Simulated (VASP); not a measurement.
# MgW24 in VASP: single point with PBEsol

Aim: the single point of MgW24 with PBEsol.

Everything below comes from runs of VASP 6.6.1. Logs are shortened: lines on timing, memory, paths and dates and some standing lists are left out, and cuts for length are marked.

### 1 The cell of the first run

The cell holds a slab with vacuum, 25 atoms: a = 6.320 Å, b = 8.210 Å, c = 17.703 Å, α = 90.00°, β = 90.00°, γ = 54.74°.

### 2 Single point, PBEsol

File INCAR:

```
PREC = Accurate ; ENCUT = 520
EDIFF = 1E-6 ; ISMEAR = -1
SIGMA = 0.15 ; LREAL = F
LASPH = T ; NELM = 120
ALGO = Normal ; ISIF = 2
LWAVE = F ; LCHARG = F
GGA = PS ; NBANDS = 187
GGA_COMPAT = F ; NELMDL = -8
```

File KPOINTS:

```
Automatic mesh
0
Gamma
  3 2 1
```

File POSCAR:

```
MgW24
1.0
    6.3200000000      0.0000000000      0.0000000000
    4.7400000000      6.7033720000      0.0000000000
    0.0000000000      0.0000000000     17.7033720000
W Mg
24 1
Direct
   -0.2500047737      0.3333396983      0.0564864140
    0.2499952263      0.3333396983      0.0564864140
   -0.2499983590      0.6666644787      0.0564864140
    0.2500016410      0.6666644787      0.0564864140
   -0.2500031328      1.0000041770      0.0564864140
    0.2499968672      1.0000041770      0.0564864140
   -0.0190249924      0.0232569519      0.1785422574
    0.4853871559      0.0193783069      0.1781581498
   -0.0170753627      0.3552987959      0.1772430699
    0.4800931772      0.3589685907      0.1786213384
   -0.0180395674      0.6885042334      0.1789715541
    0.4829266105      0.6877434223      0.1779717446
   -0.2946813115      0.3924442803      0.3065009310
    0.2021200440      0.3936078738      0.3042471231
   -0.2927801616      0.7216815656      0.3062297962
    0.2079129170      0.7197869968      0.3058174454
   -0.2923722021      1.0575722189      0.3036483671
    0.2035115450      1.0557820751      0.3027728277
   -0.0624626054      0.0794227144      0.4247778333
    0.4169453443      0.1017100051      0.4224392957
   -0.0718832635      0.4223844358      0.4317087163
    0.4338216056      0.4214446103      0.4325390666
   -0.0552142322      0.7404333222      0.4298842051
    0.4385143459      0.7447445853      0.4292346113
    0.5623026188      0.9180901791      0.5592550391
```

Potentials or basis: VASP PAW PBE potentials, release 64 (W_sv, Mg).

Launch:

```bash
> cat potpaw_PBE.64/W_sv/POTCAR potpaw_PBE.64/Mg/POTCAR > POTCAR
> mpirun -np 1 vasp_std > vasp.out
```

OUTCAR:

```text
PREC = Accurate
   ENCUT = 520
   EDIFF = 1E-6
   ISMEAR = -1
   LREAL = F
   LASPH = T
   NELM = 120
   ISIF = 2
   GGA = PS
   NELMDL = -8

 ion  position               nearest neighbor table
   1  0.750  0.333  0.056-   9 2.66  10 2.69   3 2.74   4 2.74   6 2.74   5 2.74   7 3.00   2 3.16
                             2 3.16  12 3.20
   2  0.250  0.333  0.056-   9 2.66  10 2.68   4 2.74   3 2.74   5 2.74   6 2.74   8 3.01   1 3.16
                             1 3.16  11 3.22
   3  0.750  0.667  0.056-  12 2.68  11 2.68   1 2.74   2 2.74   5 2.74   6 2.74   9 2.99   4 3.16
                             4 3.16   8 3.20
   4  0.250  0.667  0.056-  12 2.67  11 2.69   2 2.74   1 2.74   6 2.74   5 2.74  10 2.99   3 3.16
                             3 3.16   7 3.22
   5  0.750  0.000  0.056-   8 2.67   7 2.68   2 2.74   1 2.74   3 2.74   4 2.74  11 3.01   6 3.16
                             6 3.16  10 3.24
   6  0.250  0.000  0.056-   8 2.67   7 2.69   1 2.74   2 2.74   4 2.74   3 2.74  12 3.00   5 3.16
                             5 3.16   9 3.20
   7  0.981  0.023  0.179-   5 2.68   6 2.69  18 2.71  17 2.72   9 2.73  11 2.74  10 2.75  12 2.75
                             1 3.00  16 3.04   8 3.15   8 3.17   4 3.22  13 3.36
   8  0.485  0.019  0.178-   6 2.67   5 2.67  11 2.72  12 2.73  18 2.74  17 2.74   9 2.75  10 2.77
                             2 3.01  15 3.02   7 3.15   7 3.17   3 3.20  14 3.36
   9  0.983  0.355  0.177-   1 2.66   2 2.66  11 2.73   7 2.73  12 2.73  14 2.75   8 2.75  13 2.79
[... 16 lines left out ...]
                            10 3.00  23 3.08  18 3.13  18 3.19  11 3.32  22 3.34
  18  0.204  0.056  0.303-  20 2.65  19 2.67   7 2.71  13 2.74   8 2.74  16 2.74  15 2.75  14 2.77
                             9 3.00  24 3.06  17 3.13  17 3.19  12 3.31  21 3.35
  19  0.938  0.079  0.425-  17 2.65  18 2.67  24 2.75  23 2.76  22 2.78  21 2.78  13 2.96  20 3.14
                            20 3.19  16 3.20
  20  0.417  0.102  0.422-  18 2.65  21 2.67  17 2.68  22 2.69  25 2.72  24 2.86  14 2.86  23 2.92
                            19 3.14  19 3.19  15 3.27
  21  0.928  0.422  0.432-  20 2.67  24 2.67  23 2.67  13 2.71  14 2.77  19 2.78  15 2.99  22 3.13
                            22 3.19  18 3.35
  22  0.434  0.421  0.433-  23 2.66  24 2.67  20 2.69  13 2.74  19 2.78  14 2.78  16 3.01  21 3.13
                            21 3.19  17 3.34
  23  0.945  0.740  0.430-  22 2.66  21 2.67  16 2.70  15 2.71  19 2.76  20 2.92  25 3.02  17 3.08
                            24 3.14  24 3.18  14 3.22
  24  0.439  0.745  0.429-  21 2.67  22 2.67  16 2.70  15 2.70  19 2.75  20 2.86  25 3.04  18 3.06
                            23 3.14  23 3.18  13 3.21
  25  0.562  0.918  0.559-  20 2.72  23 3.02  24 3.04

  LATTYP: Found a simple monoclinic cell.
 ALAT       =     6.3200000000
 B/A-ratio  =     2.8011664557
 C/A-ratio  =     1.0897246919
 COS(beta)  =    -0.2294157431

  Lattice vectors:

 A1 = (   6.3200000000,   0.0000000000,   0.0000000000)
 A2 = (   0.0000000000,   0.0000000000, -17.7033720000)
 A3 = (  -1.5800000000,   6.7033720000,   0.0000000000)

Analysis of symmetry for initial positions (statically):
=====================================================================
 Subroutine PRICEL returns:
 Original cell was already a primitive cell.

 Routine SETGRP: Setting up the symmetry group for a
 simple monoclinic supercell.

 Subroutine GETGRP returns: Found  1 space group operations
 (whereof  1 operations were pure point group operations)
 out of a pool of  4 trial point group operations.

The static configuration has the point symmetry C_1 .

Analysis of symmetry for dynamics (positions and initial velocities):
=====================================================================
 Subroutine PRICEL returns:
 Original cell was already a primitive cell.

 Routine SETGRP: Setting up the symmetry group for a
 simple monoclinic supercell.

 Subroutine GETGRP returns: Found  1 space group operations
 (whereof  1 operations were pure point group operations)
 out of a pool of  4 trial point group operations.

The dynamic configuration has the point symmetry C_1 .

 Subroutine INISYM returns: Found  1 space group operations
 (whereof  1 operations are pure point group operations),
 and found     1 'primitive' translations

----------------------------------------------------------------------------------------

                                     Primitive cell

  volume of cell :     750.0089

  direct lattice vectors                    reciprocal lattice vectors
     6.320000000  0.000000000  0.000000000     0.158227848 -0.111883989  0.000000000
     4.740000000  6.703372000  0.000000000     0.000000000  0.149178652  0.000000000
     0.000000000  0.000000000 17.703372000     0.000000000  0.000000000  0.056486414

  length of vectors
     6.320000000  8.209920595 17.703372000     0.193788748  0.149178652  0.056486414

  position of ions in fractional coordinates (direct lattice)
     0.749995226  0.333339698  0.056486414
[... 72 lines left out ...]
     0.000000000  0.000000000  0.000000000

 -----------------------------------------------------------------------------
|                                                                             |
|           W    W    AA    RRRRR   N    N  II  N    N   GGGG   !!!           |
|           W    W   A  A   R    R  NN   N  II  NN   N  G    G  !!!           |
|           W    W  A    A  R    R  N N  N  II  N N  N  G       !!!           |
|           W WW W  AAAAAA  RRRRR   N  N N  II  N  N N  G  GGG   !            |
|           WW  WW  A    A  R   R   N   NN  II  N   NN  G    G                |
|           W    W  A    A  R    R  N    N  II  N    N   GGGG   !!!           |
|                                                                             |
|     Your reciprocal lattice and k-lattice belong to different lattice       |
|     classes:                                                                |
|                                                                             |
|        The reciprocal lattice is simple monoclinic,                         |
|        whereas your k-lattice is base centered orthorhombic.                |
|                                                                             |
|     Results are often still useful ...                                      |
|                                                                             |
 -----------------------------------------------------------------------------

 Subroutine IBZKPT returns following result:
 ===========================================

 Found      4 irreducible k-points:

 Following reciprocal coordinates:
            Coordinates               Weight
  0.000000  0.000000  0.000000      1.000000
  0.333333  0.000000  0.000000      2.000000
  0.000000  0.500000  0.000000      1.000000
  0.333333  0.500000  0.000000      2.000000
   k-points           NKPTS =      4   k-points in BZ     NKDIM =      4   number of bands    NBANDS=    187
   number of dos      NEDOS =    301   number of ions     NIONS =     25
   total plane-waves  NPLWV = 430080
   dimension x,y,z NGX =    48 NGY =   64 NGZ =  140
   dimension x,y,z NGXF=    96 NGYF=  128 NGZF=  280
   ions per type =              24   1
   NGX,Y,Z   is equivalent  to a cutoff of  12.63, 12.96, 13.15 a.u.
   NGXF,Y,Z  is equivalent  to a cutoff of  25.25, 25.92, 26.29 a.u.
 SYSTEM =  unknown system
   PREC   = accura    normal or accurate (medium, high low for compatibility)
   ISTART =      0    job   : 0-new  1-cont  2-samecut
   ICHARG =      2    charge: 1-file 2-atom 10-const
   ISPIN  =      1    spin polarized calculation?
   LNONCOLLINEAR =      F non collinear calculations
   LSORBIT =      F    spin-orbit coupling
   LASPH  =      T    aspherical Exc in radial PAW
   ENCUT  =  520.0 eV  38.22 Ry    6.18 a.u.  11.75 15.27 32.92*2*pi/ulx,y,z
   NELM   =    120;   NELMIN=  2; NELMDL= -8     # of ELM steps
   EDIFF  = 0.1E-05   stopping-criterion for ELM
   LREAL  =      F    real-space projection
   EDIFFG = 0.1E-04   stopping-criterion for IOM
   NSW    =      0    number of steps for IOM
   IBRION =     -1    ionic relax: 0-MD 1-quasi-New 2-CG
   NFREE  =      0    steps in history (QN), initial steepest desc. (CG)
   ISIF   =      2    stress and relaxation
   ISYM   =      2    0-nonsym 1-usesym 2-fastsym
   POTIM  = 0.5000    time-step for ionic-motion
   TEBEG  =    0.0;   TEEND  =   0.0 temperature during run
   PSTRESS=    0.0 pullay stress
   NELECT =     338.0000    total number of electrons
   NUPDOWN=      -1.0000    fix difference up-down
   EMIN   =  10.00;   EMAX   =-10.00  energy-range for DOS
   EFERMI =   0.00;   METHOD = LEGACY
   ISMEAR =    -1;   SIGMA  =   0.15  broadening in eV -4-tet -1-fermi 0-gaus
   EFERMI_NEDOS =   21; number of points for ismear=-14 and -15
   IALGO  =     38    algorithm
   IMIX   =      4    mixing-type and parameters
     AMIX     =   0.40;   BMIX     =  1.00
     AMIX_MAG =   1.60;   BMIX_MAG =  1.00
  volume/ion in A,a.u.               =      30.00       202.45
  Fermi-wavevector in a.u.,A,eV,Ry     =   1.255138  2.371868 21.434241  1.575372
  Thomas-Fermi vector in A             =   2.388909
   LORBIT       =      0    0 simple, 1 ext, 2 COOP (PROOUT), +10 PAW based schemes
   GGA     = PS    functional components
   LHFCALC =     F    Hartree Fock is set to
   AEXX    =    0.0000 exact exchange contribution
   IVDW    =     0    specifies the selected vdW correction
   LEPSILON=     F    determine dielectric tensor
   LRPA    =     F    only Hartree local field effects (RPA)
 non-spin polarized calculation
  energy-cutoff  :      520.00
  volume of cell :      750.01
 maximum number of plane-waves:     20212
 NGX is ok and might be reduce to    48
   NGX = 23   NGY = 31   NGZ = 65

 number of electron     337.9999990 magnetization

 Free energy of the ion-electron system (eV)
  ---------------------------------------------------
  ext. energy  EPLUGINS =         0.00000000
  ---------------------------------------------------
  free energy    TOTEN  =      -314.21067852 eV

  energy without entropy =     -312.79744705  energy(sigma->0) =     -313.50406278

 E-fermi :   3.8889     XC(G=0):  -8.3970

 val. band max:        3.8592043340   @ k =   0.3333   0.5000   0.0000
 cond. band min:       3.8959825939   @ k =   0.3333   0.0000   0.0000
 fundamental gap:      0.0367782599
 Fermi energy:         3.8888600982

 k-point     1 :       0.0000    0.0000    0.0000
  band No.  band energies     occupation
      1     -70.1884      2.00000
      2     -70.1268      2.00000
      3     -70.1037      2.00000
      4     -70.0923      2.00000
      5     -70.0767      2.00000
      6     -70.0756      2.00000
[... 725 lines left out ...]
    180       4.7847      0.00508
    181       4.8597      0.00309
 [bands above 181 left out]

------------------------ aborting loop because EDIFF is reached ----------------------------------------

  FORCE on cell =-STRESS in cart. coord.  units (eV):
  Direction    XX          YY          ZZ          XY          YZ          ZX
  --------------------------------------------------------------------------------------
  -------------------------------------------------------------------------------------
  Total      -32.4439479    -24.0898701      4.8532179     -0.2331230    -24.0019874      0.6104081
  in kB      -69.3071249    -51.4610504     10.3674984     -0.4980000    -51.2733144      1.3039607
  external PRESSURE =     -36.8002256 kB  Pullay stress =       0.0000000 kB

 VOLUME and BASIS-vectors are now :
 -----------------------------------------------------------------------------
  energy-cutoff  :      520.00
  volume of cell :      750.01
      direct lattice vectors                 reciprocal lattice vectors
     6.320000000  0.000000000  0.000000000     0.158227848 -0.111883989  0.000000000
     4.740000000  6.703372000  0.000000000     0.000000000  0.149178652  0.000000000
     0.000000000  0.000000000 17.703372000     0.000000000  0.000000000  0.056486414

 POSITION                                       TOTAL-FORCE (eV/Angst)
 -----------------------------------------------------------------------------------
      6.32000      2.23450      1.00000        -0.046111      0.559430     -0.186281
      3.16000      2.23450      1.00000         0.026412      0.575120     -0.140196
      7.90000      4.46890      1.00000        -0.003830      0.550634     -0.294331
      4.74000      4.46890      1.00000        -0.031454      0.562469     -0.222730
      4.74000      0.00003      1.00000        -0.027249      0.404735     -0.087141
      1.58000      0.00003      1.00000        -0.000616      0.431549     -0.163267
[... 17 lines left out ...]
      6.30150      4.99230      7.59890         0.109853     -0.224479      0.164608
      7.90550      6.15430      9.90070         0.007847     -0.320248     -0.216430
 -----------------------------------------------------------------------------------
    total drift:                                0.000172     -0.000600     -0.001055

  FREE ENERGIE OF THE ION-ELECTRON SYSTEM (eV)
  ---------------------------------------------------
  free  energy   TOTEN  =      -314.2106785216 eV

  energy  without entropy=     -312.7974470480  energy(sigma->0) =     -313.50406278
```

It took 40 min on 1 thread of Intel Xeon 8259CL, shared host; peak memory 1 GiB.

Results:

```yaml
Free_energy: -314.2107 eV
Largest_force: 1.237 eV/Å
Band_gap_on_the_k_mesh: zero (bands 169 and 170 overlap by 0.40 eV)
```

Forces on the atoms (eV/Å):
```
W   -0.046  0.559 -0.186
W    0.026  0.575 -0.140
W   -0.004  0.551 -0.294
W   -0.031  0.562 -0.223
W   -0.027  0.405 -0.087
W   -0.001  0.432 -0.163
W    0.022 -0.014 -0.074
W   -0.064  0.542 -0.029
W   -0.006  0.230  0.240
W   -0.033 -0.114 -0.111
W    0.099  0.326 -0.199
W   -0.013  0.289  0.196
W   -0.198 -0.181 -0.103
W    0.135 -0.450  0.420
W   -0.053  0.041 -0.174
W    0.059  0.006 -0.111
W   -0.138 -0.371  0.220
W    0.148 -0.216  0.258
W   -0.043 -0.230  0.357
W    0.221 -1.088  0.545
W    0.031 -0.541  0.035
W   -0.065 -0.650 -0.255
W   -0.136 -0.118 -0.070
W    0.110 -0.224  0.165
Mg   0.008 -0.320 -0.216
```

Levels at points of the mesh, in eV from the Fermi level:
```
           k point  band 165  band 166  band 167  band 168  band 169  band 170  band 171  band 172  band 173  band 174
(0.00, 0.00, 0.00)     -0.41     -0.11      0.05      0.28      0.37      0.40      0.47      0.65      0.70      0.75
(0.00, 0.50, 0.00)     -0.40     -0.38     -0.19     -0.16     -0.12      0.06      0.08      0.16      0.25      0.39
```

Caveat: the k points lie up to 0.41 Å⁻¹ apart; there is no dipole correction, which matters where the two faces differ; the PAW data sets were made with another functional, which shifts forces and pressure a little; spin-orbit coupling is left out, which moves the levels of the heavy elements.

The gap in the log of VASP goes by the Fermi energy; the results here count the filled bands.